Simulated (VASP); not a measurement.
# NaScTe2 (P-4m2) in VASP: single point with PBE

Aim: the single point of NaScTe2 with PBE.

All numbers are computed with VASP 6.6.1; they aren't measurements. Logs are shortened: lines on timing, memory, paths and dates and some standing lists are left out, and cuts for length are marked.

## 1. The crystal as given

The structure is tetragonal, space group P-4m2 (No. 115). The conventional cell has a = 4.567 Å, b = 4.567 Å, c = 7.306 Å, α = 90.00°, β = 90.00°, γ = 90.00°. Na (site symmetry -4m2) is surrounded by 4 Te at 3.07 Å. Around Sc (site symmetry -4m2) lie 4 Te at 2.79 Å. Te (site symmetry 2mm) is surrounded by 2 Sc at 2.79 Å and 2 Na at 3.07 Å.

The cell was built by a generator and needn't be a form met in nature.

## 2. Single point, PBE

Input file INCAR:

```
SYSTEM = NaScTe2
  PREC = Accurate
  ENCUT = 520
  EDIFF = 1E-6
  ISMEAR = 0
  SIGMA = 0.01
  LREAL = .False.
  LASPH = .True.
  NELM = 80
  ALGO = Normal
  ISIF = 2
  LWAVE = .False.
  LCHARG = .False.
  GGA = PE
  NBANDS = 23
```

Input file KPOINTS:

```
Automatic mesh
0
Gamma
  6 6 4
  0 0 0
```

Input file POSCAR:

```
NaScTe2
1.0
    4.5674327766      0.0000000000      0.0000000000
    0.0000000000      4.5674327766      0.0000000000
    0.0000000000      0.0000000000      7.3062781966
Na Sc Te
1 1 2
Direct
    0.0000000000      0.0000000000      0.0000000000
    0.5000000000      0.5000000000      0.5000000000
    0.0000000000      0.5000000000      0.2806969076
    0.5000000000      0.0000000000      0.7193030924
```

Potentials or basis: VASP PAW PBE potentials, release 64 (Na_pv, Sc_sv, Te).

Command:

```bash
$ cat potpaw_PBE.64/Na_pv/POTCAR potpaw_PBE.64/Sc_sv/POTCAR potpaw_PBE.64/Te/POTCAR > POTCAR
$ mpirun -np 1 vasp_std > vasp.out
```

OUTCAR:

```text
SYSTEM = NaScTe2
   PREC = Accurate
   ENCUT = 520
   EDIFF = 1E-6
   ISMEAR = 0
   LREAL = .False.
   LASPH = .True.
   NELM = 80
   ISIF = 2
   GGA = PE

 ion  position               nearest neighbor table
   1  0.000  0.000  0.000-   3 3.07   4 3.07   3 3.07   4 3.07
   2  0.500  0.500  0.500-   3 2.79   4 2.79   4 2.79   3 2.79
   3  0.000  0.500  0.281-   2 2.79   2 2.79   1 3.07   1 3.07
   4  0.500  0.000  0.719-   2 2.79   2 2.79   1 3.07   1 3.07

  LATTYP: Found a simple tetragonal cell.
 ALAT       =     4.5674327766
 C/A-ratio  =     1.5996465748

  Lattice vectors:

 A1 = (   4.5674327766,   0.0000000000,   0.0000000000)
 A2 = (   0.0000000000,   4.5674327766,   0.0000000000)
 A3 = (   0.0000000000,   0.0000000000,   7.3062781966)

Analysis of symmetry for initial positions (statically):
=====================================================================
 Subroutine PRICEL returns:
 Original cell was already a primitive cell.

 Routine SETGRP: Setting up the symmetry group for a
 simple tetragonal supercell.

 Subroutine GETGRP returns: Found  8 space group operations
 (whereof  8 operations were pure point group operations)
 out of a pool of 16 trial point group operations.

The static configuration has the point symmetry D_2d.

Analysis of symmetry for dynamics (positions and initial velocities):
=====================================================================
 Subroutine PRICEL returns:
 Original cell was already a primitive cell.

 Routine SETGRP: Setting up the symmetry group for a
 simple tetragonal supercell.

 Subroutine GETGRP returns: Found  8 space group operations
 (whereof  8 operations were pure point group operations)
 out of a pool of 16 trial point group operations.

The dynamic configuration has the point symmetry D_2d.

 Subroutine INISYM returns: Found  8 space group operations
 (whereof  8 operations are pure point group operations),
 and found     1 'primitive' translations

----------------------------------------------------------------------------------------

                                     Primitive cell

  volume of cell :     152.4195

  direct lattice vectors                    reciprocal lattice vectors
     4.567432777  0.000000000  0.000000000     0.218941372  0.000000000  0.000000000
     0.000000000  4.567432777  0.000000000     0.000000000  0.218941372  0.000000000
     0.000000000  0.000000000  7.306278197     0.000000000  0.000000000  0.136868591

  length of vectors
     4.567432777  4.567432777  7.306278197     0.218941372  0.218941372  0.136868591

  position of ions in fractional coordinates (direct lattice)
     0.000000000  0.000000000  0.000000000
     0.500000000  0.500000000  0.500000000
     0.000000000  0.500000000  0.280696908
     0.500000000  0.000000000  0.719303092

  ion indices of the primitive-cell ions
   primitive index   ion index
                 1           1
                 2           2
                 3           3
                 4           4

----------------------------------------------------------------------------------------

 KPOINTS: Automatic mesh

Automatic generation of k-mesh.
 Grid dimensions read from file:
 generate k-points for:    6    6    4

 Generating k-lattice:

  Cartesian coordinates                     Fractional coordinates (reciprocal lattice)
     0.036490229  0.000000000  0.000000000     0.166666667  0.000000000  0.000000000
     0.000000000  0.036490229  0.000000000     0.000000000  0.166666667  0.000000000
     0.000000000  0.000000000  0.034217148     0.000000000  0.000000000  0.250000000

  Length of vectors
     0.036490229  0.036490229  0.034217148

  Shift w.r.t. Gamma in fractional coordinates (k-lattice)
     0.000000000  0.000000000  0.000000000

 Subroutine IBZKPT returns following result:
 ===========================================

 Found     30 irreducible k-points:

 Following reciprocal coordinates:
            Coordinates               Weight
  0.000000  0.000000  0.000000      1.000000
  0.166667  0.000000  0.000000      4.000000
  0.333333  0.000000  0.000000      4.000000
  0.500000  0.000000  0.000000      2.000000
  0.166667  0.166667  0.000000      4.000000
  0.333333  0.166667  0.000000      8.000000
[... 16 lines left out ...]
  0.333333  0.000000  0.500000      4.000000
  0.500000  0.000000  0.500000      2.000000
 [... further k-points ...]
   k-points           NKPTS =     30   k-points in BZ     NKDIM =     30   number of bands    NBANDS=     23
   number of dos      NEDOS =    301   number of ions     NIONS =      4
   total plane-waves  NPLWV =  69984
   dimension x,y,z NGX =    36 NGY =   36 NGZ =   54
   dimension x,y,z NGXF=    72 NGYF=   72 NGZF=  108
   ions per type =               1   1   2
   NGX,Y,Z   is equivalent  to a cutoff of  13.10, 13.10, 12.29 a.u.
   NGXF,Y,Z  is equivalent  to a cutoff of  26.21, 26.21, 24.57 a.u.
 SYSTEM =  NaScTe2
   PREC   = accura    normal or accurate (medium, high low for compatibility)
   ISTART =      0    job   : 0-new  1-cont  2-samecut
   ICHARG =      2    charge: 1-file 2-atom 10-const
   ISPIN  =      1    spin polarized calculation?
   LNONCOLLINEAR =      F non collinear calculations
   LSORBIT =      F    spin-orbit coupling
   LASPH  =      T    aspherical Exc in radial PAW
   ENCUT  =  520.0 eV  38.22 Ry    6.18 a.u.   8.49  8.49 13.58*2*pi/ulx,y,z
   NELM   =     80;   NELMIN=  2; NELMDL= -5     # of ELM steps
   EDIFF  = 0.1E-05   stopping-criterion for ELM
   LREAL  =      F    real-space projection
   EDIFFG = 0.1E-04   stopping-criterion for IOM
   NSW    =      0    number of steps for IOM
   IBRION =     -1    ionic relax: 0-MD 1-quasi-New 2-CG
   NFREE  =      0    steps in history (QN), initial steepest desc. (CG)
   ISIF   =      2    stress and relaxation
   ISYM   =      2    0-nonsym 1-usesym 2-fastsym
   POTIM  = 0.5000    time-step for ionic-motion
   TEBEG  =    0.0;   TEEND  =   0.0 temperature during run
   PSTRESS=    0.0 pullay stress
   NELECT =      30.0000    total number of electrons
   NUPDOWN=      -1.0000    fix difference up-down
   EMIN   =  10.00;   EMAX   =-10.00  energy-range for DOS
   EFERMI =   0.00;   METHOD = LEGACY
   ISMEAR =     0;   SIGMA  =   0.01  broadening in eV -4-tet -1-fermi 0-gaus
   EFERMI_NEDOS =   21; number of points for ismear=-14 and -15
   IALGO  =     38    algorithm
   IMIX   =      4    mixing-type and parameters
     AMIX     =   0.40;   BMIX     =  1.00
     AMIX_MAG =   1.60;   BMIX_MAG =  1.00
  volume/ion in A,a.u.               =      38.10       257.14
  Fermi-wavevector in a.u.,A,eV,Ry     =   0.952288  1.799564 12.338482  0.906853
  Thomas-Fermi vector in A             =   2.080837
   LORBIT       =      0    0 simple, 1 ext, 2 COOP (PROOUT), +10 PAW based schemes
   GGA     = PE    functional components
   LHFCALC =     F    Hartree Fock is set to
   AEXX    =    0.0000 exact exchange contribution
   IVDW    =     0    specifies the selected vdW correction
   LEPSILON=     F    determine dielectric tensor
   LRPA    =     F    only Hartree local field effects (RPA)
 non-spin polarized calculation
 Gauss-broadening in eV      SIGMA  =   0.01
  energy-cutoff  :      520.00
  volume of cell :      152.42
 maximum number of plane-waves:      4124
 NGX is ok and might be reduce to    36
   NGX = 17   NGY = 17   NGZ = 27

 number of electron      29.9999991 magnetization

 Free energy of the ion-electron system (eV)
  ---------------------------------------------------
  ext. energy  EPLUGINS =         0.00000000
  ---------------------------------------------------
  free energy    TOTEN  =       -17.78351020 eV

  energy without entropy =      -17.78351020  energy(sigma->0) =      -17.78351020

 E-fermi :   1.3510     XC(G=0):  -7.5263

 val. band max:        1.2461366386   @ k =   0.0000   0.0000   0.5000
 cond. band min:       3.0642894663   @ k =   0.5000   0.5000   0.0000
 fundamental gap:      1.8181528277
 Fermi energy:         1.3510097477

 k-point     1 :       0.0000    0.0000    0.0000
  band No.  band energies     occupation
      1     -48.0876      2.00000
      2     -26.7563      2.00000
      3     -26.6824      2.00000
      4     -26.6824      2.00000
      5     -21.7664      2.00000
      6     -21.7664      2.00000
[... 15 lines left out ...]
     22       6.3926      0.00000
     23       7.2325      0.00000

 k-point     2 :       0.1667    0.0000    0.0000
  band No.  band energies     occupation
      1     -48.0876      2.00000
      2     -26.7560      2.00000
      3     -26.6848      2.00000
      4     -26.6823      2.00000
      5     -21.7671      2.00000
      6     -21.7664      2.00000
[... 15 lines left out ...]
     22       6.7146      0.00000
     23       7.7617      0.00000

 k-point     3 :       0.3333    0.0000    0.0000
  band No.  band energies     occupation
      1     -48.0874      2.00000
      2     -26.7552      2.00000
      3     -26.6897      2.00000
      4     -26.6821      2.00000
      5     -21.7685      2.00000
      6     -21.7663      2.00000
[... 15 lines left out ...]
     22       7.0242      0.00000
     23       7.6614      0.00000

 k-point     4 :       0.5000    0.0000    0.0000
  band No.  band energies     occupation
      1     -48.0873      2.00000
      2     -26.7548      2.00000
      3     -26.6922      2.00000
      4     -26.6819      2.00000
      5     -21.7692      2.00000
      6     -21.7663      2.00000
[... 15 lines left out ...]
     22       6.9902      0.00000
     23       7.2966      0.00000

 k-point     5 :       0.1667    0.1667    0.0000
  band No.  band energies     occupation
      1     -48.0875      2.00000
      2     -26.7556      2.00000
      3     -26.6847      2.00000
      4     -26.6847      2.00000
      5     -21.7671      2.00000
      6     -21.7671      2.00000
[... 15 lines left out ...]
     22       7.2064      0.00000
     23       7.6159      0.00000

 k-point     6 :       0.3333    0.1667    0.0000
  band No.  band energies     occupation
      1     -48.0873      2.00000
      2     -26.7549      2.00000
      3     -26.6896      2.00000
      4     -26.6845      2.00000
      5     -21.7684      2.00000
      6     -21.7670      2.00000
[... 15 lines left out ...]
     22       7.2358      0.00000
     23       7.6304      0.00000

 k-point     7 :       0.5000    0.1667    0.0000
  band No.  band energies     occupation
      1     -48.0873      2.00000
      2     -26.7545      2.00000
      3     -26.6920      2.00000
      4     -26.6844      2.00000
      5     -21.7691      2.00000
      6     -21.7669      2.00000
[... 353 lines left out ...]
     22       6.3655      0.00000
     23       7.0266      0.00000

 k-point    21 :       0.0000    0.0000    0.5000
  band No.  band energies     occupation
      1     -48.0876      2.00000
      2     -26.7563      2.00000
      3     -26.6824      2.00000
      4     -26.6824      2.00000
      5     -21.7664      2.00000
      6     -21.7664      2.00000
[... 15 lines left out ...]
     22       5.9319      0.00000
     23       7.3505      0.00000

 k-point    22 :       0.1667    0.0000    0.5000
  band No.  band energies     occupation
      1     -48.0876      2.00000
      2     -26.7560      2.00000
      3     -26.6848      2.00000
      4     -26.6823      2.00000
      5     -21.7671      2.00000
      6     -21.7664      2.00000
[... 15 lines left out ...]
     22       6.2926      0.00000
     23       7.7192      0.00000

 k-point    23 :       0.3333    0.0000    0.5000
  band No.  band energies     occupation
      1     -48.0874      2.00000
      2     -26.7552      2.00000
      3     -26.6897      2.00000
      4     -26.6821      2.00000
      5     -21.7685      2.00000
      6     -21.7663      2.00000
[... 15 lines left out ...]
     22       6.4026      0.00000
     23       7.5203      0.00000

 k-point    24 :       0.5000    0.0000    0.5000
  band No.  band energies     occupation
      1     -48.0873      2.00000
      2     -26.7548      2.00000
      3     -26.6922      2.00000
      4     -26.6819      2.00000
      5     -21.7692      2.00000
      6     -21.7663      2.00000
[... 15 lines left out ...]
     22       5.9608      0.00000
     23       7.7964      0.00000

 [... further k-points ...]
[... 5 lines left out ...]
  --------------------------------------------------------------------------------------
  -------------------------------------------------------------------------------------
  Total        0.7185175      0.7185175      0.7425237      0.0000000      0.0000000      0.0000000
  in kB        7.5527896      7.5527896      7.8051345      0.0000000      0.0000000      0.0000000
  external PRESSURE =       7.6369045 kB  Pullay stress =       0.0000000 kB

 VOLUME and BASIS-vectors are now :
 -----------------------------------------------------------------------------
  energy-cutoff  :      520.00
  volume of cell :      152.42
      direct lattice vectors                 reciprocal lattice vectors
     4.567432777  0.000000000  0.000000000     0.218941372  0.000000000  0.000000000
     0.000000000  4.567432777  0.000000000     0.000000000  0.218941372  0.000000000
     0.000000000  0.000000000  7.306278197     0.000000000  0.000000000  0.136868591

 POSITION                                       TOTAL-FORCE (eV/Angst)
 -----------------------------------------------------------------------------------
      0.00000      0.00000      0.00000         0.000000     -0.000000      0.000000
      2.28372      2.28372      3.65314         0.000000      0.000000      0.000000
      0.00000      2.28372      2.05085         0.000000     -0.000000     -0.012425
      2.28372      0.00000      5.25543         0.000000     -0.000000      0.012425
 -----------------------------------------------------------------------------------
    total drift:                                0.000000      0.000000      0.000000

  FREE ENERGIE OF THE ION-ELECTRON SYSTEM (eV)
  ---------------------------------------------------
  free  energy   TOTEN  =       -17.7835102013 eV

  energy  without entropy=      -17.7835102013  energy(sigma->0) =      -17.78351020
```

Run time: 52 s. Hardware: 1 thread of Intel Xeon 6975P-C (Granite Rapids), shared host; peak memory 0.32 GiB.

Results:

```yaml
Free_energy: -17.7835 eV
Pressure: 0.8 GPa
Largest_force: 0.012 eV/Å
Band_gap_on_the_k_mesh: 1.82 eV, indirect (least direct gap 2.15 eV)
```

Forces in eV/Å, atoms in the order of the input:
```
Na   0.000  0.000  0.000
Sc   0.000  0.000  0.000
Te   0.000  0.000 -0.012
Te   0.000  0.000  0.012
```

Levels at points of the mesh, in eV from the valence-band top:
| k point | band 13 | band 14 | band 15 | band 16 | band 17 | band 18 |
| --- | --- | --- | --- | --- | --- | --- |
| (0.00, 0.00, 0.00) | -0.89 | -0.03 | -0.03 | 2.14 | 2.34 | 3.02 |
| (0.50, 0.00, 0.00) | -0.99 | -0.91 | -0.02 | 2.28 | 2.69 | 2.73 |
| (0.50, 0.50, 0.00) | -0.73 | -0.73 | -0.50 | 1.82 | 1.82 | 2.37 |
| (0.00, 0.00, 0.50) | -1.06 | 0.00 | 0.00 | 2.15 | 2.34 | 2.82 |
| (0.50, 0.00, 0.50) | -0.92 | -0.49 | -0.01 | 2.25 | 2.73 | 2.75 |
| (0.50, 0.50, 0.50) | -0.91 | -0.79 | -0.79 | 1.89 | 1.89 | 2.40 |

Caveat: spin-orbit coupling is left out, which moves the levels of the heavy elements. A k mesh can miss the band edges.
